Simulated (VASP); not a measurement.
VASP runs on WSi₂ (MoSi2 type) share one base input (PBE GGA, plane waves, VASP's PBE PAW potentials (set 64)) and change the settings named in each case.

INCAR:
```
# general
SYSTEM  = WSi2
PREC    = Accurate
ENCUT   = 400
LREAL   = .FALSE.
LASPH   = .TRUE.

# electronic loop
EDIFF   = 1E-6
NELM    = 100
ALGO    = Normal
LMAXMIX = 6

# smearing
ISMEAR  = 1
SIGMA   = 0.1

# functional
GGA     = PE

# ions
ISIF    = 2

# output
LWAVE   = .FALSE.
LCHARG  = .FALSE.
```

KPOINTS:
```
Automatic mesh
0
Gamma
12 12 12
0 0 0
```

### POSCAR
```
WSi2
1
   -1.5995660000     1.6183030000     3.9922270000
    1.5995660000    -1.6183030000     3.9922270000
    1.5995660000     1.6183030000    -3.9922270000
Si W
2 1
Direct
  0.6650000000   0.6650000000   0.0000000000
  0.3350000000   0.3350000000   0.0000000000
 -0.0000000000   0.0304320000   0.0304320000
```

POTCAR, in this order: Si W_sv (PBE.64 set). Program: vasp_std.

```csv
change,E(σ→0) (eV/atom),pressure (GPa),largest force (eV/Å),−TS (eV)
base run,-8.2501,-1.13,0.989,0.0002
"LDAU = .TRUE., LDAUJ = 0 0, LDAUL = -1 2, LDAUTYPE = 2, LDAUU = 0 1.0",-7.8711,-0.28,1.003,0.0002
"LDAU = .TRUE., LDAUJ = 0 0, LDAUL = -1 2, LDAUTYPE = 2, LDAUU = 0 2.0",-7.4938,0.61,1.015,0.0000
"LDAU = .TRUE., LDAUJ = 0 0, LDAUL = -1 2, LDAUTYPE = 2, LDAUU = 0 3.0",-7.1183,…,…,-0.0002
"LDAU = .TRUE., LDAUJ = 0 0, LDAUL = -1 2, LDAUTYPE = 2, LDAUU = 0 4.0",-6.7447,2.53,1.036,-0.0004
"LDAU = .TRUE., LDAUJ = 0 0, LDAUL = -1 2, LDAUTYPE = 2, LDAUU = 0 5.0",-6.3733,3.55,1.045,-0.0005
"LDAU = .TRUE., LDAUJ = 0 0, LDAUL = -1 2, LDAUTYPE = 2, LDAUU = 0 6.0",-6.0043,4.62,1.055,-0.0004
"LDAU = .TRUE., LDAUJ = 0 0, LDAUL = -1 2, LDAUTYPE = 2, LDAUU = 0 8.0",-5.2740,6.87,1.078,-0.0002
"LDAU = .TRUE., LDAUJ = 0 0, LDAUL = -1 2, LDAUTYPE = 2, LDAUU = 0 5.0, LMAXMIX = 2",-6.3733,3.54,1.045,-0.0005
```

Problem. Fill in the missing entries.

Solution. 
- LDAU = .TRUE., LDAUJ = 0 0, LDAUL = -1 2, LDAUTYPE = 2, LDAUU = 0 3.0, pressure (GPa): 1.55
- LDAU = .TRUE., LDAUJ = 0 0, LDAUL = -1 2, LDAUTYPE = 2, LDAUU = 0 3.0, largest force (eV/Å): 1.026

Energies of different potentials or functionals have different zeros. Unless said otherwise, spin-orbit coupling is left out, though it shifts the bands of the heavy elements here.

Left out are runs that ran out of time, are held back, or changed the cell or the kind of run, fixed moments of cells without a moment, rows past the twelfth, gaps on odd meshes, pressures of charged cells and columns that move by less than the noise.

The compound is WSi2 in a distorted MoSi2 type structure: the W atom is shifted off its symmetric site along x and the cell is slightly orthorhombic, which lowers the symmetry from I4/mmm to Imm2. The cell was not relaxed, and the largest force is the pull on the shifted W atom back towards its site.
